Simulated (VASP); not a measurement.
Method: PBEsol GGA, VASP's PBE PAW potentials (set 64) (plane waves; VASP).

VASP ran on this input.

POSCAR:
```
BaF2
1.0
  0.0000000000   3.1187484338   3.1187484338
  3.1187484338   0.0000000000   3.1187484338
  3.1187484338   3.1187484338   0.0000000000
Ba F
1 2
Cart
  0.0000000000   0.0000000000   0.0000000000
  1.5593742169   1.5593742169   1.5593742169
  4.6781226507   4.6781226507   4.6781226507
```

File KPOINTS:
```
Regular mesh
0
G
  6 6 6
0 0 0
```

### INCAR
```
ALGO=Normal
EDIFF=1E-7
ENCUT=520
GGA=PS
ISIF=2
ISMEAR=0
LASPH=.TRUE.
LCHARG=.FALSE.
LMAXMIX=4
LREAL=.FALSE.
LWAVE=.FALSE.
NELM=100
PREC=Accurate
SIGMA=0.05
SYSTEM=BaF2
```

POTCAR, in this order: Ba_sv F (PBE.64 set). Program: vasp_std.

**Question.** Estimate the energy per atom (σ→0), pressure.

**Answer.** 
The energy per atom (σ→0) is -5878 meV/atom and the pressure is -16.6 kbar.

File OSZICAR:
```
...
DAV:   7    -0.176180345771E+02    0.24342E-01   -0.30008E-01   640   0.504E+00    0.215E+00
DAV:   8    -0.176237594366E+02   -0.57249E-02   -0.47254E-02   624   0.260E+00    0.263E-01
DAV:   9    -0.176321827795E+02   -0.84233E-02   -0.13234E-02   656   0.777E-01    0.154E-01
DAV:  10    -0.176351179166E+02   -0.29351E-02   -0.50693E-03   536   0.450E-01    0.367E-02
DAV:  11    -0.176351008643E+02    0.17052E-04   -0.17306E-04   672   0.105E-01    0.143E-02
DAV:  12    -0.176351456278E+02   -0.44764E-04   -0.74069E-05   512   0.552E-02    0.461E-03
DAV:  13    -0.176351456512E+02   -0.23403E-07   -0.92135E-07   672   0.689E-03
   1 F= -.17635146E+02 E0= -.17635146E+02  d E =-.326435E-11
```

The compound is BaF2 in the fluorite structure. This cell is one point of a volume scan, at 1.03 of the reference volume.
